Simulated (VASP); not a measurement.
All values below come from PBE GGA, VASP's PBE PAW potentials (set 64) (plane waves; VASP).

The input files of a VASP run:

### INCAR
```
# general
SYSTEM  =  Na
PREC    =  Accurate
ENCUT   =  400
LREAL   =  .False.
LASPH   =  .True.

# electronic loop
EDIFF   =  1E-6
NELM    =  100
ALGO    =  Normal

# smearing
ISMEAR  =  1
SIGMA   =  0.1

# functional
GGA     =  PE

# ions
ISIF    =  2

# output
LWAVE   =  .False.
LCHARG  =  .False.
```

KPOINTS:
```
Automatic mesh
0
Gamma
11 11 11
0 0 0
```

POSCAR:
```
Na
1
   -2.1446520000     2.1693000000     2.1024810000
    2.1446520000    -2.1693000000     2.1024810000
    2.1446520000     2.1693000000    -2.1024810000
Na
1
Direct
  0.0000000000   0.0000000000   0.0000000000
```

POTCAR, in this order: Na_pv (PBE.64 set). Program: vasp_std.

The run wrote:

### OSZICAR
```
       N       E                     dE             d eps       ncg     rms          rms(c)
DAV:   1     0.172429722491E+02    0.17243E+02   -0.35386E+03  3087   0.673E+02
DAV:   2    -0.951718304188E+00   -0.18195E+02   -0.18187E+02  3136   0.131E+02
DAV:   3    -0.130800113132E+01   -0.35628E+00   -0.35628E+00  4018   0.260E+01
DAV:   4    -0.131105672433E+01   -0.30556E-02   -0.30556E-02  3710   0.201E+00
DAV:   5    -0.131109465107E+01   -0.37927E-04   -0.37927E-04  4039   0.192E-01    0.205E-01
DAV:   6    -0.131088254596E+01    0.21211E-03   -0.54128E-04  3563   0.373E-01    0.139E-01
DAV:   7    -0.131077909652E+01    0.10345E-03   -0.11403E-03  3290   0.451E-01    0.150E-02
DAV:   8    -0.131077049534E+01    0.86012E-05   -0.51984E-05  3738   0.160E-01    0.301E-03
DAV:   9    -0.131077106601E+01   -0.57067E-06   -0.22150E-07  1855   0.657E-03
   1 F= -.13107711E+01 E0= -.13108445E+01  d E =0.220231E-03
```

### OUTCAR
```
------------------------ aborting loop because EDIFF is reached ----------------------------------------
  FORCE on cell =-STRESS in cart. coord.  units (eV):
  Direction    XX          YY          ZZ          XY          YZ          ZX
  --------------------------------------------------------------------------------------
  Total       -0.1373453     -0.1595814     -0.1305784      0.0000000      0.0000000      0.0000000
  in kB       -5.6241366     -6.5346794     -5.3470416      0.0000000      0.0000000      0.0000000
  external PRESSURE =      -5.8352859 kB  Pullay stress =       0.0000000 kB
  volume of cell :       39.13
      direct lattice vectors                 reciprocal lattice vectors
    -2.144652000  2.169300000  2.102481000     0.000000000  0.230489098  0.237814278
     2.144652000 -2.169300000  2.102481000     0.233138057  0.000000000  0.237814278
     2.144652000  2.169300000 -2.102481000     0.233138057  0.230489098  0.000000000
 POSITION                                       TOTAL-FORCE (eV/Angst)
 -----------------------------------------------------------------------------------
      0.00000      0.00000      0.00000         0.000000      0.000000      0.000000
 -----------------------------------------------------------------------------------
    total drift:                               -0.000000     -0.000000      0.000000
  FREE ENERGIE OF THE ION-ELECTRON SYSTEM (eV)
  ---------------------------------------------------
  free  energy   TOTEN  =        -1.3107710660 eV

  energy  without entropy=       -1.3109912974  energy(sigma->0) =       -1.31084448
```
(Selected blocks of OUTCAR.)

The compound is Na in the bcc structure. The cell was not relaxed at this level, and the lattice is strained from cubic to body-centred orthorhombic (Immm).
